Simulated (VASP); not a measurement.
VASP runs on ZrN (rock salt) share one base input (PBE GGA, plane waves, VASP's PBE PAW potentials (set 64)) and change the settings named in each case.

**KPOINTS**
```
Automatic mesh
0
Gamma
11 11 11
0 0 0
```

File POSCAR:
```
ZrN
1
    0.0000000000     2.2900000000     2.2900000000
    2.2900000000     0.0000000000     2.2900000000
    2.2900000000     2.2900000000     0.0000000000
Zr N
1 1
Direct
  0.0000000000   0.0000000000   0.0000000000
  0.5000000000   0.5000000000   0.5000000000
```

INCAR:
```
SYSTEM = ZrN
PREC = Accurate
ENCUT = 700
EDIFF = 1E-7
NELM = 100
ALGO = Normal
LREAL = .FALSE.
LASPH = .TRUE.
ISMEAR = 1
SIGMA = 0.1
GGA = PE
LMAXMIX = 4
LWAVE = .FALSE.
LCHARG = .FALSE.
ISIF = 2
```

POTCAR, in this order: Zr_sv N (PBE.64 set). Program: vasp_std.

```tsv
change	E (eV/atom)	P (GPa)	−TS (eV)	electronic steps
base run	-10.1834	2.69	-0.0006	13
NBANDS = 10, NEDOS = 601	-10.1825	2.69	-0.0005	14
NBANDS = 11, NEDOS = 601	-10.1834	2.68	-0.0006	13
NBANDS = 13, NEDOS = 601	-10.1834	2.68	-0.0006	14
NBANDS = 17, NEDOS = 601	-10.1834	2.68	-0.0006	14
NBANDS = 25, NEDOS = 601	-10.1834	2.68	-0.0006	13
NBANDS = 41, NEDOS = 601	-10.1834	2.68	-0.0006	14
NBANDS = 73, NEDOS = 601	-10.1834	2.68	-0.0006	14
NBANDS = 137, NEDOS = 601	-10.1834	2.68	-0.0006	14
```

The compound is ZrN in the rock salt structure. The cell was not relaxed at this level. The electron count is odd and the run is not spin-polarised, which forces a metal.
